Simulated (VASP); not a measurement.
Output of a VASP run:

File OUTCAR:
```
 ion  position               nearest neighbor table
   1  0.881  0.790  0.670-   6 2.29   5 2.29
   2  0.381  0.710  0.091-   5 2.29   6 2.29
   3  0.619  0.290  0.909-   5 2.29   6 2.29
   4  0.119  0.210  0.330-   5 2.29   6 2.29
   5  0.750  0.750  0.000-   2 2.29   3 2.29   4 2.29   1 2.29   6 2.93   6 2.93
   6  0.250  0.250  0.000-   2 2.29   3 2.29   1 2.29   4 2.29   5 2.93   5 2.93
  LATTYP: Found a body centered orthorhombic cell.
 ALAT       =     5.8615384868
 B/A-ratio  =     1.0270830357
 C/A-ratio  =     1.7477783484
 Subroutine PRICEL returns:
 Original cell was already a primitive cell.
 Subroutine GETGRP returns: Found  8 space group operations
The static configuration has the point symmetry C_2h.
 The point group associated with its full space group is D_2h.
The dynamic configuration has the point symmetry C_2h.
 Subroutine INISYM returns: Found  8 space group operations
 Subroutine IBZKPT returns following result:
 Found     27 irreducible k-points:

 Following reciprocal coordinates:
            Coordinates               Weight
  0.000000  0.000000  0.000000      1.000000
  0.200000 -0.000000  0.000000      4.000000
  0.400000  0.000000 -0.000000      4.000000
 -0.000000  0.200000  0.000000      4.000000
  0.200000  0.200000  0.000000      8.000000
  0.400000  0.200000 -0.000000      8.000000
 -0.400000  0.200000  0.000000      8.000000
 -0.200000  0.200000  0.000000      4.000000
  0.000000  0.400000 -0.000000      4.000000
  0.200000  0.400000 -0.000000      8.000000
  0.400000  0.400000  0.000000      8.000000
 -0.400000  0.400000  0.000000      4.000000
 -0.200000  0.400000 -0.000000      8.000000
  0.200000  0.200000  0.200000      8.000000
 -0.200000  0.200000  0.200000      2.000000
 -0.400000  0.400000  0.200000      4.000000
 -0.200000  0.400000  0.200000      4.000000
  0.400000 -0.400000  0.200000      4.000000
 -0.400000 -0.400000  0.200000      8.000000
 -0.200000 -0.400000  0.200000      4.000000
  0.200000 -0.200000  0.200000      2.000000
  0.400000 -0.200000  0.200000      4.000000
 -0.400000 -0.200000  0.200000      4.000000
 -0.200000 -0.200000  0.200000      2.000000
 -0.400000  0.400000  0.400000      2.000000
  0.400000 -0.400000  0.400000      2.000000
 -0.400000 -0.400000  0.400000      2.000000
   k-points           NKPTS =     27   k-points in BZ     NKDIM =     27   number of bands    NBANDS=     20
   number of dos      NEDOS =    301   number of ions     NIONS =      6
   total plane-waves  NPLWV = 110592
   dimension x,y,z NGX =    48 NGY =   48 NGZ =   48
   dimension x,y,z NGXF=    96 NGYF=   96 NGZF=   96
   ions per type =               4   2
   PREC   = accura    normal or accurate (medium, high low for compatibility)
   ISTART =      0    job   : 0-new  1-cont  2-samecut
   ICHARG =      2    charge: 1-file 2-atom 10-const
   ISPIN  =      1    spin polarized calculation?
   LNONCOLLINEAR =      F non collinear calculations
   LSORBIT =      F    spin-orbit coupling
   INIWAV =      1    electr: 0-lowe 1-rand  2-diag
   ENCUT  =  400.0 eV  29.40 Ry    5.42 a.u.  10.80 10.80 10.80*2*pi/ulx,y,z
   NELM   =    100;   NELMIN=  2; NELMDL= -5     # of ELM steps
   EDIFF  = 0.1E-05   stopping-criterion for ELM
   LREAL  =      F    real-space projection
   NLSPLINE    = F    spline interpolate recip. space projectors
   LMAXMIX     =    4 max onsite mixed and CHGCAR
   VOSKOWN=      0    Vosko Wilk Nusair interpolation
   EDIFFG = -.2E-01   stopping-criterion for IOM
   NSW    =     60    number of steps for IOM
   NBLOCK =      1;   KBLOCK =     60    inner block; outer block
   IBRION =      2    ionic relax: 0-MD 1-quasi-New 2-CG
   NFREE  =      1    steps in history (QN), initial steepest desc. (CG)
   ISIF   =      3    stress and relaxation
   ISYM   =      2    0-nonsym 1-usesym 2-fastsym
   TEIN   =    0.0    initial temperature
   TEBEG  =    0.0;   TEEND  =   0.0 temperature during run
   SMASS  =  -3.00    Nose mass-parameter (am)
...
```

### OSZICAR
```
...
DAV:  14    -0.778627411822E+02   -0.21298E-03   -0.42731E-04  1228   0.188E-01    0.202E-02
DAV:  15    -0.778627174947E+02    0.23688E-04   -0.26949E-04  1160   0.159E-01    0.103E-02
DAV:  16    -0.778628923972E+02   -0.17490E-03   -0.10728E-04  1156   0.105E-01    0.480E-03
DAV:  17    -0.778628931892E+02   -0.79203E-06   -0.19096E-06   852   0.111E-02
   1 F= -.77862893E+02 E0= -.77862893E+02  d E =-.778629E+02
       N       E                     dE             d eps       ncg     rms          rms(c)
DAV:   1    -0.778655816177E+02   -0.26892E-02   -0.34534E-01  1216   0.335E+00    0.596E-01
DAV:   2    -0.778637620240E+02    0.18196E-02   -0.18029E-02  1232   0.825E-01    0.280E-01
DAV:   3    -0.778623098626E+02    0.14522E-02   -0.64722E-03  1180   0.471E-01    0.838E-02
DAV:   4    -0.778626206759E+02   -0.31081E-03   -0.62673E-04  1184   0.218E-01    0.652E-02
DAV:   5    -0.778625054852E+02    0.11519E-03   -0.27462E-04  1232   0.122E-01    0.372E-02
DAV:   6    -0.778625723429E+02   -0.66858E-04   -0.28769E-04  1128   0.141E-01    0.129E-02
DAV:   7    -0.778626564517E+02   -0.84109E-04   -0.54327E-05  1128   0.681E-02    0.716E-03
DAV:   8    -0.778626447745E+02    0.11677E-04   -0.13449E-05  1160   0.373E-02    0.255E-03
DAV:   9    -0.778626603658E+02   -0.15591E-04   -0.75845E-06  1132   0.289E-02    0.100E-03
DAV:  10    -0.778626603261E+02    0.39663E-07   -0.14732E-07   656   0.350E-03
   2 F= -.77862660E+02 E0= -.77862660E+02  d E =0.232863E-03
       N       E                     dE             d eps       ncg     rms          rms(c)
DAV:   1    -0.778660093916E+02   -0.33490E-02   -0.88085E-02  1212   0.168E+00    0.297E-01
DAV:   2    -0.778655572803E+02    0.45211E-03   -0.46568E-03  1224   0.416E-01    0.142E-01
DAV:   3    -0.778651664662E+02    0.39081E-03   -0.16731E-03  1188   0.237E-01    0.409E-02
DAV:   4    -0.778652392057E+02   -0.72740E-04   -0.15317E-04  1176   0.105E-01    0.320E-02
DAV:   5    -0.778651985329E+02    0.40673E-04   -0.64181E-05  1236   0.584E-02    0.189E-02
DAV:   6    -0.778652137667E+02   -0.15234E-04   -0.69046E-05  1124   0.676E-02    0.622E-03
DAV:   7    -0.778652289067E+02   -0.15140E-04   -0.17240E-05  1124   0.374E-02    0.359E-03
DAV:   8    -0.778652289265E+02   -0.19850E-07   -0.32981E-06  1092   0.186E-02
   3 F= -.77865229E+02 E0= -.77865229E+02  d E =-.233574E-02
       N       E                     dE             d eps       ncg     rms          rms(c)
DAV:   1    -0.778652303085E+02   -0.14018E-05   -0.31893E-05  1240   0.343E-02    0.544E-03
DAV:   2    -0.778652305092E+02   -0.20064E-06   -0.16771E-06   796   0.845E-03
   4 F= -.77865231E+02 E0= -.77865231E+02  d E =-.233732E-02
       N       E                     dE             d eps       ncg     rms          rms(c)
DAV:   1    -0.778656164129E+02   -0.38610E-03   -0.13076E-02  1196   0.630E-01    0.673E-02
DAV:   2    -0.778655500470E+02    0.66366E-04   -0.55042E-04  1308   0.139E-01    0.359E-02
DAV:   3    -0.778655442581E+02    0.57889E-05   -0.11741E-04  1260   0.643E-02    0.152E-02
DAV:   4    -0.778655445657E+02   -0.30759E-06   -0.11257E-05  1236   0.267E-02    0.977E-03
DAV:   5    -0.778655361108E+02    0.84549E-05   -0.16768E-05  1136   0.344E-02    0.298E-03
DAV:   6    -0.778655438251E+02   -0.77143E-05   -0.11764E-05  1124   0.291E-02    0.220E-03
DAV:   7    -0.778655442630E+02   -0.43784E-06   -0.51447E-07   676   0.619E-03
   5 F= -.77865544E+02 E0= -.77865544E+02  d E =-.313754E-03
```

**OUTCAR**
```
------------------------ aborting loop because EDIFF is reached ----------------------------------------
  FORCE on cell =-STRESS in cart. coord.  units (eV):
  Direction    XX          YY          ZZ          XY          YZ          ZX
  --------------------------------------------------------------------------------------
  Total        0.0631008     -0.0183716      0.0763910      0.0000000      0.0000000      0.0000000
  in kB        0.5614596     -0.1634671      0.6797133      0.0000000      0.0000000      0.0000000
  external PRESSURE =       0.3592353 kB  Pullay stress =       0.0000000 kB
  volume of cell :      180.06
      direct lattice vectors                 reciprocal lattice vectors
    -3.005126647  5.110323804  2.931269199     0.000000000  0.097841158  0.170574576
     3.005126647 -5.110323804  2.931269199     0.166382339  0.000000000  0.170574576
     3.005126647  5.110323804 -2.931269199     0.166382339  0.097841158  0.000000000
 POSITION                                       TOTAL-FORCE (eV/Angst)
 -----------------------------------------------------------------------------------
      1.74443      3.89438      2.93127         0.015520      0.005430     -0.000000
      1.26070     -1.21594      2.93127        -0.015520      0.005430     -0.000000
      1.74443      6.32627      0.00000         0.015520     -0.005430     -0.000000
      1.26070      1.21594     -0.00000        -0.015520     -0.005430      0.000000
      0.00000      0.00000      4.39690         0.000000      0.000000      0.000000
      0.00000      0.00000      1.46563         0.000000      0.000000     -0.000000
 -----------------------------------------------------------------------------------
    total drift:                                0.000000      0.000000     -0.000000
  FREE ENERGIE OF THE ION-ELECTRON SYSTEM (eV)
  ---------------------------------------------------
  free  energy   TOTEN  =       -77.8655442630 eV

  energy  without entropy=      -77.8655442630  energy(sigma->0) =      -77.86554426

 reached required accuracy - stopping structural energy minimisation
```
(Selected blocks of OUTCAR.)

### POSCAR
```
SiSe2
1
   -3.0101433715     5.1223350279     2.9307692434
    3.0101433715    -5.1223350279     2.9307692434
    3.0101433715     5.1223350279    -2.9307692434
Se Si
4 2
Direct
  0.8807395720   0.7896032314   0.6703428034
  0.3807395720   0.7103967686   0.0911363406
  0.6192604280   0.2896032314   0.9088636594
  0.1192604280   0.2103967686   0.3296571966
  0.7500000000   0.7500000000   0.0000000000
  0.2500000000   0.2500000000   0.0000000000
```

**Question.** Write an INCAR and KPOINTS that could have produced this output.

**Answer.** This is not unique; one that fits is the input of the run itself, r2SCAN meta-GGA, plane waves, VASP's PBE PAW potentials (set 64).

**KPOINTS**
```
Automatic
0
gamma
 5 5 5
0 0 0
```

**INCAR**
```
! general
SYSTEM   =  SiSe2
PREC     =  Accurate
ENCUT    =  400   ! plane-wave cut-off (eV)
LREAL    =  .FALSE.   ! projection in real space or not
LASPH    =  .TRUE.   ! aspherical one-centre terms

! electronic loop
EDIFF    =  1E-6
NELM     =  100
ALGO     =  Normal   ! blocked Davidson
LMAXMIX  =  4
LMIXTAU  =  .TRUE.

! smearing
ISMEAR   =  0   ! Gaussian
SIGMA    =  0.05

! functional
METAGGA  =  R2SCAN

! ions
IBRION   =  2   ! conjugate gradients
NSW      =  60
ISIF     =  3   ! ions, shape and volume
EDIFFG   =  -0.02   ! ionic stop

! output
LWAVE    =  .FALSE.
LCHARG   =  .FALSE.
```

POTCAR, in this order: Se Si (PBE.64 set). Program: vasp_std.

The structure was generated: SiSe2 was put into the SiS2 type (Ibam), which need not be its known phase. This run relaxes it. Symmetry was kept, so distortions that lower it aren't found. The start is the result of an earlier pass.
